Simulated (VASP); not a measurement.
# Zr2CF2 in VASP: further runs, part 2 of 2

VASP 6.6.1. Earlier steps stand in the parts before.

## (3) Single point, PBE+D3(BJ)

The input, INCAR:

```
SYSTEM = Zr2CF2
PREC = Accurate
ENCUT = 520
EDIFF = 1E-6
ISMEAR = 0
SIGMA = 0.1
LREAL = .False.
LASPH = .True.
NELM = 100
ALGO = Fast
ISIF = 2
LWAVE = .False.
LCHARG = .True.
LDIPOL = .True.
IDIPOL = 3
DIPOL = 0.5 0.5 0.500
GGA = PE
IVDW = 12
LELF = .True.
LVHAR = .True.
LVACPOTAV = .True.
NBANDS = 29
```

The input, KPOINTS:

```
Automatic mesh
0
Gamma
  12 12 1
  0 0 0
```

The input, POSCAR:

```
Zr2CF2
1.0
    3.2837243229      0.0000000000      0.0000000000
   -1.6418621614      2.8437886826      0.0000000000
    0.0000000000      0.0000000000     34.0000000000
Zr C F
2 1 2
Direct
    0.3333333333      0.6666666667      0.5361059687
    0.6666666667      0.3333333333      0.4638940313
    0.0000000000      0.0000000000      0.5000000000
    0.6666666667      0.3333333333      0.5755487636
    0.3333333333      0.6666666667      0.4244512364
```

Potentials or basis: VASP PAW PBE potentials, release 64 (Zr_sv, C, F).

On the command line:

```console
cat potpaw_PBE.64/Zr_sv/POTCAR potpaw_PBE.64/C/POTCAR potpaw_PBE.64/F/POTCAR > POTCAR
mpirun -np 1 vasp_std > vasp.out
```

OUTCAR:

```text
SYSTEM = Zr2CF2
   PREC = Accurate
   ENCUT = 520
   EDIFF = 1E-6
   ISMEAR = 0
   LREAL = .False.
   LASPH = .True.
   NELM = 100
   ISIF = 2
   GGA = PE
   IVDW = 12
 IVDW          = 12

 ion  position               nearest neighbor table
   1  0.333  0.667  0.536-   3 2.26   3 2.26   3 2.26   4 2.32   4 2.32   4 2.32   2 3.10   2 3.10
                             2 3.10
   2  0.667  0.333  0.464-   3 2.26   3 2.26   3 2.26   5 2.32   5 2.32   5 2.32   1 3.10   1 3.10
                             1 3.10
   3  0.000  0.000  0.500-   1 2.26   2 2.26   1 2.26   2 2.26   2 2.26   1 2.26
   4  0.667  0.333  0.576-   1 2.32   1 2.32   1 2.32
   5  0.333  0.667  0.424-   2 2.32   2 2.32   2 2.32

  LATTYP: Found a hexagonal cell.
 ALAT       =     3.2837243229
 C/A-ratio  =    10.3540969511

  Lattice vectors:

 A1 = (   3.2837243229,   0.0000000000,   0.0000000000)
 A2 = (  -1.6418621614,   2.8437886826,   0.0000000000)
 A3 = (   0.0000000000,   0.0000000000,  34.0000000000)

Analysis of symmetry for initial positions (statically):
=====================================================================
 Subroutine PRICEL returns:
 Original cell was already a primitive cell.

 Routine SETGRP: Setting up the symmetry group for a
 hexagonal supercell.

 Subroutine GETGRP returns: Found 12 space group operations
 (whereof 12 operations were pure point group operations)
 out of a pool of 24 trial point group operations.

The static configuration has the point symmetry D_3d.

Analysis of symmetry for dynamics (positions and initial velocities):
=====================================================================
 Subroutine PRICEL returns:
 Original cell was already a primitive cell.

 Routine SETGRP: Setting up the symmetry group for a
 hexagonal supercell.

 Subroutine GETGRP returns: Found 12 space group operations
 (whereof 12 operations were pure point group operations)
 out of a pool of 24 trial point group operations.

The dynamic configuration has the point symmetry D_3d.

 Subroutine INISYM returns: Found 12 space group operations
 (whereof 12 operations are pure point group operations),
 and found     1 'primitive' translations
[... 126 lines left out ...]
 non-spin polarized calculation
 RMM-DIIS sequential band-by-band and
 Gauss-broadening in eV      SIGMA  =   0.10
  energy-cutoff  :      520.00
  volume of cell :      317.50
 maximum number of plane-waves:      8628
   NGX = 13   NGY = 13   NGZ =127

 dipolmoment           0.000000      0.000000      0.000000 electrons x Angstroem

 number of electron      42.0000015 magnetization

 dipolmoment           0.000000      0.000000     -0.000000 electrons x Angstroem

 Free energy of the ion-electron system (eV)
  ---------------------------------------------------
  ext. energy  EPLUGINS =         0.00000000
  ---------------------------------------------------
  free energy    TOTEN  =       -41.19422222 eV

  energy without entropy =      -41.18691969  energy(sigma->0) =      -41.19057096

 E-fermi :  -1.4460     XC(G=0):  -2.6042

 val. band max:       -1.5166541531   @ k =   0.0833   0.0000   0.0000
 cond. band min:      -1.4404622354   @ k =   0.2500   0.2500   0.0000
 fundamental gap:      0.0761919177
 Fermi energy:        -1.4460372777

 k-point     1 :       0.0000    0.0000    0.0000
  band No.  band energies     occupation
      1     -50.9277      2.00000
      2     -50.8169      2.00000
      3     -29.6760      2.00000
      4     -29.0900      2.00000
      5     -28.6738      2.00000
      6     -28.6738      2.00000
[... 597 lines left out ...]
     28       3.5390      0.00000
     29       5.0431      0.00000

------------------------ aborting loop because EDIFF is reached ----------------------------------------

 vacuum level on the upper side and lower side of the slab       (xc-potential included)        -0.113        -0.113

 Edisp (eV)   -1.00438

 E8    (eV) :    -0.4738

  FORCE on cell =-STRESS in cart. coord.  units (eV):
  Direction    XX          YY          ZZ          XY          YZ          ZX
  --------------------------------------------------------------------------------------
  -------------------------------------------------------------------------------------
  Total       0.00211     0.00211     0.10797     0.00000     0.00000     0.00000
  in kB       0.01065     0.01065     0.54484     0.00000     0.00000     0.00000
  external pressure =        0.19 kB  Pullay stress =        0.00 kB

 VOLUME and BASIS-vectors are now :
 -----------------------------------------------------------------------------
  energy-cutoff  :      520.00
  volume of cell :      317.50
      direct lattice vectors                 reciprocal lattice vectors
     3.283724323  0.000000000  0.000000000     0.304532263  0.175821784  0.000000000
    -1.641862161  2.843788683  0.000000000     0.000000000  0.351643568  0.000000000
     0.000000000  0.000000000 34.000000000     0.000000000  0.000000000  0.029411765

 POSITION                                       TOTAL-FORCE (eV/Angst)
 -----------------------------------------------------------------------------------
     -0.00000      1.89586     18.22760        -0.000000      0.000000      0.155161
      1.64186      0.94793     15.77240         0.000000     -0.000000     -0.155161
      0.00000      0.00000     17.00000        -0.000000      0.000000     -0.000000
      1.64186      0.94793     19.56866         0.000000     -0.000000     -0.033937
     -0.00000      1.89586     14.43134        -0.000000      0.000000      0.033937
 -----------------------------------------------------------------------------------
    total drift:                                0.000000      0.000000     -0.000000

  FREE ENERGIE OF THE ION-ELECTRON SYSTEM (eV)
  ---------------------------------------------------
  free  energy   TOTEN  =       -42.1986041507 eV

  energy  without entropy=      -42.1913016218  energy(sigma->0) =      -42.19495289

 vacuum level on the upper side and lower side of the slab         2.633         2.633
```

OSZICAR:

```text
N       E                     dE             d eps       ncg     rms          rms(c)
DAV:   1     0.424621131828E+03    0.42462E+03   -0.20034E+04  1366   0.116E+03
DAV:   2    -0.123895256272E+01   -0.42586E+03   -0.41763E+03  1482   0.330E+02
DAV:   3    -0.463979200717E+02   -0.45159E+02   -0.44826E+02  1623   0.103E+02
[... 21 lines left out ...]
RMM:  25    -0.411942169329E+02   -0.82725E-05   -0.23743E-05  1481   0.176E-02    0.395E-03
RMM:  26    -0.411942187149E+02   -0.17820E-05   -0.14451E-05  1246   0.132E-02    0.272E-03
RMM:  27    -0.411942204418E+02   -0.17269E-05   -0.11175E-05  1246   0.114E-02    0.152E-03
RMM:  28    -0.411942216269E+02   -0.11851E-05   -0.72754E-06  1116   0.916E-03    0.596E-04
RMM:  29    -0.411942222205E+02   -0.59355E-06   -0.50591E-06  1026   0.762E-03
   1 F= -.42198604E+02 E0= -.42194953E+02  d E =-.730253E-02
```

It took 6.5 min on 1 thread of Intel Xeon Platinum 8488C (Sapphire Rapids), shared host; peak memory 0.47 GiB.

Results:

| Item | Value |
| --- | --- |
| Free energy | -42.1986 eV |
| Largest force | 0.155 eV/Å |
| Band gap on the k mesh | none (metal or under the smearing width) |
| Dispersion energy per atom | -0.201 eV |
| Work function of the upper face | 4.08 eV |
| Work function of the lower face | 4.08 eV |

Forces on the atoms (eV/Å):
```
Zr   0.000  0.000  0.155
Zr   0.000  0.000 -0.155
C    0.000  0.000  0.000
F    0.000  0.000 -0.034
F    0.000  0.000  0.034
```

Levels at points of the mesh, in eV from the Fermi level:
| k point | band 19 | band 20 | band 21 | band 22 | band 23 | band 24 |
| --- | --- | --- | --- | --- | --- | --- |
| (0.00, 0.00, 0.00) | -3.09 | -3.09 | 0.19 | 0.19 | 0.44 | 1.95 |
| (0.50, 0.00, 0.00) | -3.35 | -3.04 | -2.16 | 2.29 | 3.18 | 3.26 |
